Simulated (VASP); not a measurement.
A cell of WSi$_{2}$ (MoSi2 type) near equilibrium:

```yaml
crystal:
  lattice:
    - [-1.61452, 1.61452, 3.93445]
    - [1.61452, -1.61452, 3.93445]
    - [1.61452, 1.61452, -3.93445]
  atoms:
    - { symbol: Si, position: [0.66559, 0.66559, 0.00000] }
    - { symbol: Si, position: [0.33441, 0.33441, 0.00000] }
    - { symbol: W, position: [0.00000, 0.00000, 0.00000] }
```

These are PBE GGA, VASP's PBE PAW potentials (set 64) (plane waves; VASP) values and carry that method's errors.

| run | ΔE (meV/atom) | σxx | σyy | σzz | largest shear component, with its sign (GPa) | largest force (eV/Å) |
|---|---|---|---|---|---|---|
| as it is | 0.0 | 0.01 | 0.01 | 0.06 | 0.00 | 0.001 |
| after one change | 5.8 | 0.16 | 0.16 | 0.50 | 0.00 | 0.701 |
Stress is in GPa, positive when the cell is compressed.

Task: Name the change that produced these shifts.
(A) atom 3 (W) moved by -0.050 Å along z
(B) biaxial strain of +3.0 % in the yz plane
(C) atom 3 (W) moved by 0.075 Å along z
(D) atom 3 (W) moved by 0.100 Å along y

Result: A, atom 3 (W) moved by -0.050 Å along z

The compound is WSi2 in the MoSi2 type structure.
